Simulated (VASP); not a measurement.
Level of theory: PBEsol GGA, VASP's PBE PAW potentials (set 64) (plane waves; VASP). For the alloy's cell: Settings: 520 eV cut-off, 13×13×4 Γ-centred mesh, tetrahedra with Blöchl corrections, potentials Zr_sv N C.

| end member | E (eV/atom) | V (Å³/atom) | gap (eV) |
|---|---|---|---|
| ZrC (rock salt) | -10.2863 | 12.75 | 0.00 |
| ZrN (rock salt) | -10.7758 | 11.81 | 0.00 |

An ordered cell with a fraction 0.50 of the second end member relaxes to

```cif
data_C2N2Zr4
_chemical_formula_sum 'Zr4 N2 C2'
_space_group_name_H-M_alt 'P 1'
_space_group_IT_number 1
_cell_length_a 3.27035
_cell_length_b 3.27035
_cell_length_c 13.04534
_cell_angle_alpha 59.909
_cell_angle_beta 59.909
_cell_angle_gamma 60.000
loop_
_space_group_symop_operation_xyz
  'x, y, z'
loop_
_atom_site_label
_atom_site_type_symbol
_atom_site_fract_x
_atom_site_fract_y
_atom_site_fract_z
_atom_site_occupancy
Zr1 Zr 0.00016 0.00016 0.99988 1
Zr2 Zr 0.00000 0.00000 0.25000 1
Zr3 Zr 0.99984 0.99984 0.50012 1
Zr4 Zr 0.00000 0.00000 0.75000 1
N1 N 0.49367 0.49367 0.12975 1
N2 N 0.50633 0.50633 0.37025 1
C1 C 0.50531 0.50531 0.62102 1
C2 C 0.49469 0.49469 0.87898 1
```

**Question.** Estimate the mixing energy, the deviation from a linear volume and the gap.

**Answer.** Its energy is -10.5505 eV/atom, so the mixing energy is -19 meV/atom. The volume of 12.32 Å³/atom lies +0.3 % from the linear mean. The cell is without a gap at this level.
